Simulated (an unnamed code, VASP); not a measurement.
# Cross-check of YHf between VASP and the unnamed code, part 2 of 2

One calculation is typed for both programs; each brings its own data sets. How far apart do they land? The cell is generated by rule, not measured, and may not be a known phase. The cell is taken from a series of runs on this material, whose earlier steps may have relaxed, scaled, displaced or heated it; both programs get it as it stands.

VASP 6.6.1 and the unnamed code.

So far: Set-up; the unnamed code: zone-centre phonons, LDA.

**3. VASP: zone-centre phonons, LDA**

Level of this step: LDA; plane waves and PAW (Hf_pv, Y_sv); invented cell (VASP).

The same cell, functional (in two slightly different forms), mesh and smearing now go to VASP, with its own data sets.

Lines of VASP's logs that name or quote its potential files are left out.

The input, INCAR:

```
SYSTEM = YHf
PREC = Accurate
ENCUT = 500
EDIFF = 1E-08
NELM = 120
ISMEAR = 0
SIGMA = 0.27211
LREAL = .FALSE.
ALGO = Normal
GGA = PW92
NBANDS = 16
LASPH = .TRUE.
LORBIT = 11
LWAVE = .FALSE.
LCHARG = .FALSE.
ISIF = 2
IBRION = 8
GGA_COMPAT = .FALSE.
KPAR = 2
```

The input, POSCAR:

```
YHf
1.0
    3.6470029440      0.0000000000      0.0000000000
    0.0000000000      3.6470029440      0.0000000000
    0.0000000000      0.0000000000      3.6470029440
Hf Y
1 1
Direct
    0.0000000000      0.0000000000      0.0000000000
    0.5000000000      0.5000000000      0.5000000000
```

The input, KPOINTS:

```
Automatic mesh
0
Gamma
8 8 8
0 0 0
```

Potentials, in the order of the species: Hf_pv and Y_sv (LDA family, release 64).

Command:

```bash
mpirun -np 2 vasp_std
```

The program printed:

```text
[banner, memory and clock lines left out]
running    2 mpi-ranks, on    1 nodes
 distrk:  each k-point on    1 cores,    2 groups
 distr:  one band on    1 cores,    1 groups

 POSCAR found type information on POSCAR HfY
 POSCAR found :  2 types and       2 ions
|                                                                             |
|               ----> ADVICE to this user running VASP <----                  |
|                                                                             |
|     You enforced a specific xc type in the INCAR file but a different       |
|     [... a line on the potential file left out ...]
|     I HOPE YOU KNOW WHAT YOU ARE DOING!                                     |
|                                                                             |

 LDA part: xc-table for (Slater(with rela. corr.)+PW92), standard interpolation
 POSCAR, INCAR and KPOINTS ok, starting setup
 FFT: planning ... GRIDC
 FFT: planning ... GRID_SOFT
 FFT: planning ... GRID
 WAVECAR not read
 entering main loop
       N       E                     dE             d eps       ncg     rms          rms(c)
DAV:   1     0.651452388335E+02    0.65145E+02   -0.10905E+04  1120   0.119E+03
DAV:   2    -0.137081128912E+02   -0.78853E+02   -0.77629E+02  1528   0.263E+02
DAV:   3    -0.173401085202E+02   -0.36320E+01   -0.36068E+01  1848   0.359E+01
DAV:   4    -0.174895949263E+02   -0.14949E+00   -0.14945E+00  1424   0.546E+00
DAV:   5    -0.174920339080E+02   -0.24390E-02   -0.24390E-02  1696   0.597E-01    0.480E+01
DAV:   6    -0.170648133287E+02    0.42722E+00   -0.69535E-01  1280   0.448E+00    0.272E+01
DAV:   7    -0.169638899826E+02    0.10092E+00   -0.55145E-01  1392   0.460E+00    0.248E+00
DAV:   8    -0.169623387651E+02    0.15512E-02   -0.40885E-02  1432   0.111E+00    0.650E-01
DAV:   9    -0.169611542677E+02    0.11845E-02   -0.72555E-03  1336   0.632E-01    0.147E-01
DAV:  10    -0.169611495990E+02    0.46686E-05   -0.49224E-04  1584   0.130E-01    0.582E-02
DAV:  11    -0.169611461654E+02    0.34336E-05   -0.35579E-05  1560   0.361E-02    0.180E-02
DAV:  12    -0.169611454451E+02    0.72028E-06   -0.31137E-06  1376   0.116E-02    0.596E-03
DAV:  13    -0.169611454913E+02   -0.46144E-07   -0.48527E-07  1376   0.597E-03    0.298E-03
DAV:  14    -0.169611454892E+02    0.20691E-08   -0.77451E-09  1080   0.650E-04
   1 F= -.16961145E+02 E0= -.16892972E+02  d E =-.136348E+00
 Linear response reoptimize wavefunctions to high precision
DAV:   1    -0.169611454868E+02    0.23706E-08   -0.11860E-08  1352   0.830E-04
DAV:   2    -0.169611454869E+02   -0.92768E-10   -0.27092E-10   736   0.108E-04
 Linear response DOF=           2
 Linear response progress:
  Degree of freedom:   1/  2
       N       E                     dE             d eps       ncg     rms          rms(c)
RMM:   1    -0.211286338252E+00   -0.21129E+00    0.45211E+00  2994   0.100E+01
RMM:   2    -0.219248576438E+00   -0.79622E-02   -0.34537E-02  3763   0.992E-01    0.409E-01
RMM:   3    -0.219056147715E+00    0.19243E-03   -0.34542E-03  4616   0.189E-01    0.155E-01
RMM:   4    -0.218889080796E+00    0.16707E-03   -0.49326E-04  5101   0.663E-02    0.128E-01
RMM:   5    -0.218641292054E+00    0.24779E-03   -0.13155E-04  4896   0.375E-02    0.246E-02
RMM:   6    -0.218567681828E+00    0.73610E-04   -0.38645E-05  5342   0.163E-02    0.380E-03
RMM:   7    -0.218560828127E+00    0.68537E-05   -0.23737E-05  5272   0.819E-03    0.172E-03
RMM:   8    -0.218560929316E+00   -0.10119E-06   -0.21851E-06  5630   0.464E-03    0.127E-03
RMM:   9    -0.218562819714E+00   -0.18904E-05   -0.11562E-05  5424   0.308E-03    0.266E-04
RMM:  10    -0.218562630794E+00    0.18892E-06   -0.19024E-05  5704   0.198E-03    0.112E-04
RMM:  11    -0.218563051778E+00   -0.42098E-06   -0.12448E-05  5599   0.139E-03    0.818E-05
RMM:  12    -0.218563143041E+00   -0.91264E-07   -0.14468E-05  5668   0.965E-04    0.563E-05
RMM:  13    -0.218563189699E+00   -0.46657E-07   -0.79357E-06  5554   0.708E-04    0.630E-05
RMM:  14    -0.218563270991E+00   -0.81292E-07   -0.82173E-06  5421   0.518E-04    0.326E-05
[...]
RMM:  20    -0.218563247483E+00   -0.65951E-07   -0.20808E-06  5074   0.116E-04    0.187E-04
RMM:  21    -0.218563273282E+00   -0.25798E-07   -0.14005E-06  5170   0.854E-05    0.168E-04
RMM:  22    -0.218563294997E+00   -0.21715E-07   -0.13137E-06  5166   0.672E-05    0.144E-04
RMM:  23    -0.218563313522E+00   -0.18525E-07   -0.92198E-07  5218   0.541E-05    0.128E-04
RMM:  24    -0.218563331833E+00   -0.18312E-07   -0.85796E-07  5186   0.438E-05    0.110E-04
RMM:  25    -0.218563346030E+00   -0.14197E-07   -0.61101E-07  5081   0.354E-05    0.997E-05
RMM:  26    -0.218563354099E+00   -0.80694E-08   -0.55781E-07  4946   0.275E-05    0.950E-05
RMM:  27    -0.218563355335E+00   -0.12359E-08   -0.41097E-07  3582   0.219E-05    0.957E-05
 first order change of Fermi-energy  -0.11737E-03
 force on displaced ion       1 direction 1 :  -4.840   0.000  -0.000
 Linear response progress:
  Degree of freedom:   2/  2
       N       E                     dE             d eps       ncg     rms          rms(c)
RMM:   1    -0.271882589464E+00   -0.27188E+00    0.47588E+00  2921   0.107E+01
RMM:   2    -0.256605071797E+00    0.15278E-01   -0.19294E-01  4129   0.186E+00    0.177E-01
RMM:   3    -0.258291435297E+00   -0.16864E-02   -0.13176E-02  4489   0.477E-01    0.136E-01
RMM:   4    -0.258810638970E+00   -0.51920E-03   -0.23554E-03  4776   0.181E-01    0.674E-02
RMM:   5    -0.258877608133E+00   -0.66969E-04   -0.35580E-04  5064   0.751E-02    0.163E-02
RMM:   6    -0.258776343839E+00    0.10126E-03   -0.76597E-05  4990   0.264E-02    0.101E-02
RMM:   7    -0.258734338050E+00    0.42006E-04   -0.18984E-05  5346   0.113E-02    0.482E-03
RMM:   8    -0.258698844456E+00    0.35494E-04   -0.15358E-05  4934   0.633E-03    0.665E-04
RMM:   9    -0.258709144051E+00   -0.10300E-04   -0.20290E-05  5303   0.351E-03    0.871E-04
RMM:  10    -0.258707642257E+00    0.15018E-05   -0.11813E-05  5469   0.198E-03    0.674E-04
RMM:  11    -0.258705471532E+00    0.21707E-05   -0.64571E-06  5310   0.135E-03    0.174E-04
RMM:  12    -0.258705539228E+00   -0.67696E-07   -0.39722E-06  5601   0.971E-04    0.213E-04
RMM:  13    -0.258705366638E+00    0.17259E-06   -0.18962E-06  5339   0.749E-04    0.168E-04
RMM:  14    -0.258705434579E+00   -0.67941E-07   -0.11666E-06  5224   0.600E-04    0.241E-04
RMM:  15    -0.258705326595E+00    0.10798E-06   -0.57254E-07  4973   0.514E-04    0.122E-04
RMM:  16    -0.258705553957E+00   -0.22736E-06    0.49320E-08  5292   0.420E-04    0.113E-04
RMM:  17    -0.258705600005E+00   -0.46048E-07    0.28696E-07  5129   0.355E-04    0.106E-04
RMM:  18    -0.258705617563E+00   -0.17558E-07    0.28122E-07  5099   0.304E-04    0.102E-04
 first order change of Fermi-energy  -0.13293E-03
 force on displaced ion       2 direction 1 :  -4.837   0.000  -0.000
 Linear response finished
```

Hardware: 2 MPI ranks of Intel Xeon Platinum 8259CL at 2.50GHz (Skylake/Cascade Lake), shared host.

Parts of OUTCAR (step 3):

```text
ion  position               nearest neighbor table
   1  0.000  0.000  0.000-   2 3.16   2 3.16   2 3.16   2 3.16   2 3.16   2 3.16   2 3.16   2 3.16

  LATTYP: Found a simple cubic cell.
 ALAT       =     3.6470029440

 Subroutine GETGRP returns: Found 48 space group operations
 (whereof 48 operations were pure point group operations)

The static configuration has the point symmetry O_h .

 Found     35 irreducible k-points:

   k-points           NKPTS =     35   k-points in BZ     NKDIM =     35   number of bands    NBANDS=     16

   dimension x,y,z NGX =    28 NGY =   28 NGZ =   28
   dimension x,y,z NGXF=    56 NGYF=   56 NGZF=   56

   ENCUT  =  500.0 eV  36.75 Ry    6.06 a.u.   6.65  6.65  6.65*2*pi/ulx,y,z

   NELECT =      21.0000    total number of electrons

 k-points in reciprocal lattice and weights: Automatic mesh
   0.00000000  0.00000000  0.00000000       0.002
   0.12500000  0.00000000  0.00000000       0.012
   0.25000000  0.00000000  0.00000000       0.012
   0.37500000  0.00000000  0.00000000       0.012
   0.50000000  0.00000000  0.00000000       0.006
   0.12500000  0.12500000  0.00000000       0.023
   0.25000000  0.12500000  0.00000000       0.047
   0.37500000  0.12500000  0.00000000       0.047
   0.50000000  0.12500000  0.00000000       0.023
[...]
0.50000000  0.50000000  0.37500000       0.012
   0.50000000  0.50000000  0.50000000       0.002

 average (electrostatic) potential at core
       1 -38.3019       2 -35.2862

  Total       -0.0342644     -0.0342644     -0.0342644      0.0000000      0.0000000      0.0000000
  in kB       -1.1317375     -1.1317375     -1.1317375      0.0000000      0.0000000      0.0000000
  external PRESSURE =      -1.1317375 kB  Pullay stress =       0.0000000 kB

  energy-cutoff  :      500.00
  volume of cell :       48.51
      direct lattice vectors                 reciprocal lattice vectors
     3.647002944  0.000000000  0.000000000     0.274197750  0.000000000  0.000000000
     0.000000000  3.647002944  0.000000000     0.000000000  0.274197750  0.000000000
     0.000000000  0.000000000  3.647002944     0.000000000  0.000000000  0.274197750

 POSITION                                       TOTAL-FORCE (eV/Angst)
 -----------------------------------------------------------------------------------
      0.00000      0.00000      0.00000         0.000000      0.000000      0.000000
      1.82350      1.82350      1.82350         0.000000      0.000000      0.000000
 -----------------------------------------------------------------------------------
    total drift:                                0.000000      0.000000      0.000000

 Eigenvectors and eigenvalues of the dynamical matrix
 ----------------------------------------------------

   1 f  =    4.463534 THz    28.045210 2PiTHz  148.887463 cm-1    18.459684 meV
             X         Y         Z           dx          dy          dz
      0.000000  0.000000  0.000000     0.000000    0.000000   -0.576764
      1.823501  1.823501  1.823501    -0.000000    0.000000    0.816911

   2 f  =    4.463534 THz    28.045210 2PiTHz  148.887463 cm-1    18.459684 meV
             X         Y         Z           dx          dy          dz
      0.000000  0.000000  0.000000    -0.000000   -0.576764   -0.000000
      1.823501  1.823501  1.823501     0.000000    0.816911   -0.000000

   3 f  =    4.463534 THz    28.045210 2PiTHz  148.887463 cm-1    18.459684 meV
             X         Y         Z           dx          dy          dz
      0.000000  0.000000  0.000000     0.576764   -0.000000   -0.000000
      1.823501  1.823501  1.823501    -0.816911    0.000000   -0.000000

   4 f/i=    0.000799 THz     0.005023 2PiTHz    0.026668 cm-1     0.003306 meV
             X         Y         Z           dx          dy          dz
      0.000000  0.000000  0.000000     0.797479    0.171344   -0.044856
      1.823501  1.823501  1.823501     0.563045    0.120974   -0.031670

   5 f/i=    0.000799 THz     0.005023 2PiTHz    0.026668 cm-1     0.003306 meV
             X         Y         Z           dx          dy          dz
      0.000000  0.000000  0.000000    -0.174109    0.720402   -0.343584
      1.823501  1.823501  1.823501    -0.122927    0.508626   -0.242581

   6 f/i=    0.000799 THz     0.005023 2PiTHz    0.026668 cm-1     0.003306 meV
             X         Y         Z           dx          dy          dz
      0.000000  0.000000  0.000000    -0.032508    0.344971    0.739785
      1.823501  1.823501  1.823501    -0.022952    0.243560    0.522311

 ELASTIC MODULI CONTR FROM IONIC RELAXATION (kBar)
 Direction    XX          YY          ZZ          XY          YZ          ZX
 --------------------------------------------------------------------------------
 XX           0.0000      0.0000      0.0000      0.0000      0.0000      0.0000
 YY           0.0000      0.0000      0.0000      0.0000      0.0000      0.0000
 ZZ           0.0000      0.0000      0.0000      0.0000      0.0000      0.0000
 XY           0.0000      0.0000      0.0000      0.0000      0.0000      0.0000
 YZ           0.0000      0.0000      0.0000      0.0000      0.0000      0.0000
 ZX           0.0000      0.0000      0.0000      0.0000      0.0000      0.0000
 --------------------------------------------------------------------------------
```

This run has no spin polarisation. Its electron count is odd, so without a moment it is a metal by construction. Energies printed during the response cycles are not total energies of the cell. The k-mesh is coarse for a metal. Harder data sets than Hf_pv exist (the GW ones), and pressures, volumes and forces can shift noticeably with them.

**4. Differences**

Known differences besides the potentials themselves: VASP's run holds the zone centre alone; the data sets hold 23 valence electrons in the unnamed code (on norm-conserving files, of PseudoDojo where its log says so) and 21 in VASP; the cutoff is 979.61 eV in the unnamed code and 500 eV in VASP; VASP's log shows a relativistic correction to its local exchange, the unnamed code's none. Total energies have different zeros and are not compared.

The two programs side by side:

```
                  quantity  unnamed  VASP  difference
optical mode 1 to 3 (cm⁻¹)   147.6  148.9     -0.87 %
```

Modes are paired by rising frequency, not by their patterns, so a pair may set unlike modes beside each other; they are those without the splitting of longitudinal modes.

**5. Outcome**

| Quantity | Value |
| --- | --- |
| r.m.s. difference of the optical zone-centre modes, each program's sorted by frequency (zone-centre phonons, LDA) | 1.3 cm⁻¹ |
| difference in optical mode 1 to 3 (zone-centre phonons, LDA) | -0.9 % |

The r.m.s. difference of the optical zone-centre modes, each program's sorted by frequency is 1.3 cm⁻¹ (zone-centre phonons, LDA). The data sets hold unlike numbers of valence electrons (23 in the unnamed code and 21 in VASP), so part of the differences may come from the potentials. Among the rows given in per cent, the largest difference of the zone-centre phonons, LDA pair is in optical mode 1 to 3, -0.9 %. How closely two codes agree says nothing of how well the functional describes the real material.

[Lines on the potential files, build, host, timing and source positions are cut from VASP's logs without a mark.]

[Logs are printed without paths, hosts, clocks, repeated set-up lines and the standing remarks that a program may print on its own settings, such as how far it seeks lower states.]

[Hosts, paths, dates, database ids (printed as entryN), source tags and the programs' standing remarks are cut or masked in the printed files.]

[VASP runs that did not converge can be left out without a line of their own.]
